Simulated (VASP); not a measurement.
# Adsorption sites of OH on Cu(111), part 3 of 8

Aim: adsorption energies of OH on the high-symmetry sites of Cu(111), at a coverage of 1/4.

VASP 6.6.1, plane waves and PAW; the level of theory is named at each step.

So far. Step 3 (The bulk reference, job self-consistent run, k-mesh …): The run ends at a pressure of -0.70 GPa. Step 4 (Surface relaxation): The run ended after 8 ionic steps, 0.015 eV below its first step, once the forces on the free atoms met EDIFFG = -0.03.

### Step 5. Potential and states of the slab

Level of this step: PBE; plane waves and PAW (Cu) (VASP).

A static run writes the electrostatic potential without exchange and correlation (LVHAR), which is flat in the vacuum and gives the level to count from. The dipole correction cancels the field that unlike faces would set up across the vacuum.

Input file INCAR:

```
SYSTEM = Cu
PREC = Normal
ENCUT = 440
EDIFF = 1E-06
NELM = 120
ISMEAR = 1
SIGMA = 0.15
LREAL = .FALSE.
ALGO = Fast
GGA = PE
NBANDS = 81
LASPH = .TRUE.
LORBIT = 11
LWAVE = .FALSE.
LCHARG = .FALSE.
KPAR = 4
IDIPOL = 3
LDIPOL = .TRUE.
DIPOL = 0.5 0.5 0.498
LVHAR = .TRUE.
LVACPOTAV = .TRUE.
NEDOS = 1500
```

Input file POSCAR:

```
Cu
1.0
    5.1420389754      0.0000000000      0.0000000000
    2.5710194877      4.4531363799      0.0000000000
    0.0000000000      0.0000000000     19.1984572424
Cu
12
Selective dynamics
Direct
    0.1666666700      0.1666666700      0.3906563900  F F F
    0.6666666700      0.1666666700      0.3906563900  F F F
    0.1666666700      0.6666666700      0.3906563900  F F F
    0.6666666700      0.6666666700      0.3906563900  F F F
    0.8333333300      0.3333333300      0.4980034561  T T T
    0.3333333300      0.3333333300      0.4980034561  T T T
    0.8333333300      0.8333333300      0.4980034561  T T T
    0.3333333300      0.8333333300      0.4980034561  T T T
    0.0000000000      0.0000000000      0.6053060315  T T T
    0.5000000000      0.0000000000      0.6053060315  T T T
    0.0000000000      0.5000000000      0.6053060315  T T T
    0.5000000000      0.5000000000      0.6053060315  T T T
```

Input file KPOINTS:

```
Automatic mesh
0
Gamma
6 6 1
0 0 0
```

Potentials, in the order of the species: Cu (PBE family, release 64).

The run is started by

```console
> mpirun -np 4 vasp_std
```

The program printed:

```text
[... set-up lines as in an earlier step ...]
 entering main loop
       N       E                     dE             d eps       ncg     rms          rms(c)
DAV:   1     0.114664010395E+04    0.11466E+04   -0.50946E+04  1134   0.174E+03
DAV:   2     0.787004082106E+02   -0.10679E+04   -0.10321E+04  1134   0.400E+02
DAV:   3    -0.449317921638E+02   -0.12363E+03   -0.11441E+03  1206   0.191E+02
DAV:   4    -0.502508375046E+02   -0.53190E+01   -0.52508E+01  1242   0.528E+01
DAV:   5    -0.503984765965E+02   -0.14764E+00   -0.14740E+00  1483   0.690E+00    0.255E+01
RMM:   6    -0.454504704384E+02    0.49480E+01   -0.11483E+02  1210   0.993E+01    0.148E+01
RMM:   7    -0.408551360478E+02    0.45953E+01   -0.25450E+01  1157   0.509E+01    0.183E+00
RMM:   8    -0.408700298286E+02   -0.14894E-01   -0.16381E+00  1244   0.650E+00    0.128E+00
RMM:   9    -0.408759630875E+02   -0.59333E-02   -0.36341E-01  1261   0.312E+00    0.681E-01
RMM:  10    -0.408745367575E+02    0.14263E-02   -0.10752E-01  1299   0.221E+00    0.274E-01
RMM:  11    -0.408702446200E+02    0.42921E-02   -0.27374E-02  1295   0.116E+00    0.253E-01
RMM:  12    -0.408695108610E+02    0.73376E-03   -0.10566E-02  1290   0.645E-01    0.214E-01
RMM:  13    -0.408673602493E+02    0.21506E-02   -0.52002E-03  1286   0.469E-01    0.148E-01
RMM:  14    -0.408667876784E+02    0.57257E-03   -0.33606E-03  1277   0.464E-01    0.736E-02
RMM:  15    -0.408670469079E+02   -0.25923E-03   -0.13366E-03  1331   0.180E-01    0.449E-02
RMM:  16    -0.408674983830E+02   -0.45148E-03   -0.42722E-04  1393   0.950E-02    0.230E-02
RMM:  17    -0.408676687009E+02   -0.17032E-03   -0.20378E-04  1286   0.106E-01    0.260E-02
RMM:  18    -0.408677703074E+02   -0.10161E-03   -0.98858E-05  1282   0.749E-02    0.134E-02
RMM:  19    -0.408678367490E+02   -0.66442E-04   -0.38557E-05  1271   0.378E-02    0.102E-02
RMM:  20    -0.408679137688E+02   -0.77020E-04   -0.37375E-05  1272   0.486E-02    0.978E-03
RMM:  21    -0.408679714592E+02   -0.57690E-04   -0.94423E-06  1196   0.259E-02    0.222E-03
RMM:  22    -0.408680015537E+02   -0.30095E-04   -0.40242E-06   908   0.785E-03    0.870E-04
RMM:  23    -0.408680138653E+02   -0.12312E-04   -0.13065E-06   786   0.699E-03    0.907E-04
RMM:  24    -0.408680154125E+02   -0.15472E-05   -0.28294E-07   731   0.377E-03    0.325E-04
RMM:  25    -0.408680158228E+02   -0.41028E-06   -0.11026E-07   712   0.230E-03
 -----------------------------------------------------------------------------
|                                                                             |
|           W    W    AA    RRRRR   N    N  II  N    N   GGGG   !!!           |
|           W    W   A  A   R    R  NN   N  II  NN   N  G    G  !!!           |
|           W    W  A    A  R    R  N N  N  II  N N  N  G       !!!           |
|           W WW W  AAAAAA  RRRRR   N  N N  II  N  N N  G  GGG   !            |
|           WW  WW  A    A  R   R   N   NN  II  N   NN  G    G                |
|           W    W  A    A  R    R  N    N  II  N    N   GGGG   !!!           |
|                                                                             |
|     Did not find any points to average over, which means that no vacuum     |
|     field-free region was found. Please increase the size of  your cell     |
|     in the dimension of the dipole correction to obtain accurate            |
|     workfunction values.                                                    |
|                                                                             |
 -----------------------------------------------------------------------------

   1 F= -.40868016E+02 E0= -.40851175E+02  d E =-.505213E-01
```

Wall time 43 s (4 MPI ranks of Intel Xeon 6975P-C (Granite Rapids), shared host); peak memory 1.4 GiB; 2.6 min of CPU time.

OUTCAR, selected parts (step 5):

```text
   NELECT =     132.0000    total number of electrons

 dipolmoment           0.000000      0.000000     -0.000043 electrons x Angstroem

 E-fermi :  -0.6929

 k-point     1 :       0.0000    0.0000    0.0000
  band No.  band energies     occupation
    ...
     60      -2.0167      2.00000
     61      -2.0022      2.00000
     62      -2.0022      2.00000
     63      -2.0022      2.00000
     64      -0.6708      0.75377
     65      -0.6258      0.32048
     66      -0.6258      0.32048
     67      -0.6258      0.32027
     68       0.4776     -0.00000
     69       0.4776     -0.00000
    ...

  Total       -4.0486157     -4.0486157     -0.5000231      0.0000000     -0.0000000      0.0000000
  in kB      -14.7553477    -14.7553477     -1.8223550      0.0000000     -0.0000000      0.0000000
  external PRESSURE =     -10.4443501 kB  Pullay stress =       0.0000000 kB

 POSITION                                       TOTAL-FORCE (eV/Angst)
 -----------------------------------------------------------------------------------
      1.28551      0.74219      7.50000        -0.000000      0.000000     -0.007654
      3.85653      0.74219      7.50000         0.000000      0.000000     -0.007654
      2.57102      2.96876      7.50000         0.000000     -0.000000     -0.007654
      5.14204      2.96876      7.50000         0.000000      0.000000     -0.007654
      5.14204      1.48438      9.56090         0.000000      0.000000     -0.010944
      2.57102      1.48438      9.56090        -0.000000     -0.000000     -0.010944
      6.42755      3.71095      9.56090        -0.000000      0.000000     -0.010944
      3.85653      3.71095      9.56090        -0.000000     -0.000000     -0.010944
      0.00000      0.00000     11.62094        -0.000000      0.000000      0.018598
      2.57102      0.00000     11.62094         0.000000      0.000000      0.018598
      1.28551      2.22657     11.62094         0.000000     -0.000000      0.018598
      3.85653      2.22657     11.62094         0.000000     -0.000000      0.018598
 -----------------------------------------------------------------------------------
    total drift:                                0.000008      0.000005      0.018039

  FREE ENERGIE OF THE ION-ELECTRON SYSTEM (eV)
  ---------------------------------------------------
  free  energy   TOTEN  =       -40.8680158228 eV

  energy  without entropy=      -40.8174945630  energy(sigma->0) =      -40.85117540

 vacuum level on the upper side and lower side of the slab         4.002         4.002

[... 6 parts as in an earlier step ...]

[... 11 further parts left out ...]
```

This step gave:

| Property | Result |
| --- | --- |
| electronic cycles | 25 |
| Fermi energy | -0.6929 eV |
| dipole moment | 0, 0, -4.30e-5 e·Å |
| vacuum levels | 4.002, 4.002 eV |
| work functions of the upper and lower face | 4.695, 4.695 eV |

Zero at the Fermi level. Table of planar average of the electrostatic potential by height:

```
height (Å)  planar average of the electrostatic potential (eV)
       0.0                                                4.70
       0.5                                                4.70
       1.0                                                4.70
       1.5                                                4.70
       2.0                                                4.70
       2.5                                                4.70
       3.0                                                4.70
       3.5                                                4.69
       4.0                                                4.69
       4.5                                                4.68
       5.0                                                4.63
       5.5                                                4.46
       6.0                                                3.83
       6.5                                                1.74
       7.0                                               -7.95
       7.5                                               -14.7
       8.0                                               -7.96
       8.5                                               0.233
       9.0                                               -6.87
       9.5                                               -14.8
      10.0                                               -9.58
      10.5                                              -0.110
      11.0                                               -5.27
      11.5                                               -14.2
      12.0                                               -10.6
      12.5                                               0.305
      13.0                                                3.51
      13.5                                                4.37
      14.0                                                4.61
      14.5                                                4.67
      15.0                                                4.69
      15.5                                                4.69
      16.0                                                4.70
      16.5                                                4.70
      17.0                                                4.70
      17.5                                                4.70
      18.0                                                4.70
      18.5                                                4.70
      19.0                                                4.70
```

Density of states in the PAW spheres, an atom over height of the layer and energy from the Fermi level.

Ten even steps from '_' (0.00 states/eV) to '@' (4.59 states/eV), each cell a mean:
```
______
__..__
______
______
......
@@%%@@
@@##@@
%%==%%
@@%%@@
==++==
--==--
::++::
..--..
__::__
______
______
______
______
______
______
______
______
```
Columns: height of the layer (Å) from 7.5 to 11.6; rows upwards: energy from the Fermi level (eV) from -7.9 to 0.5.

The map of layer states is cut here 0.5 eV above the Fermi level, so it leaves out the states above that.

The vacuum level lies 4.69 eV above the Fermi level at the upper face; both faces agree, as the slab has next to no dipole.

The program found no field-free point at its default tolerance, but its printed level agrees with the flat part of the planar average.

On this mesh the fine structure of the density of states is sampling noise, and high empty states may be cut by the number of bands.

(Continued in part 4 of 8.)

[Lines on the potential files, build, host, timing and source positions are cut from VASP's logs without a mark.]

[Logs are printed without paths, hosts, clocks, repeated set-up lines and the standing remarks that a program may print on its own settings, such as how far it seeks lower states.]

[Hosts, paths, dates, database ids (printed as entryN), source tags and the programs' standing remarks are cut or masked in the printed files.]

[Runs that stopped without an error message from VASP are left out.]

[In band tables of VASP the shares of atoms and orbitals are scaled to a sum of 1 inside the atoms' spheres.]
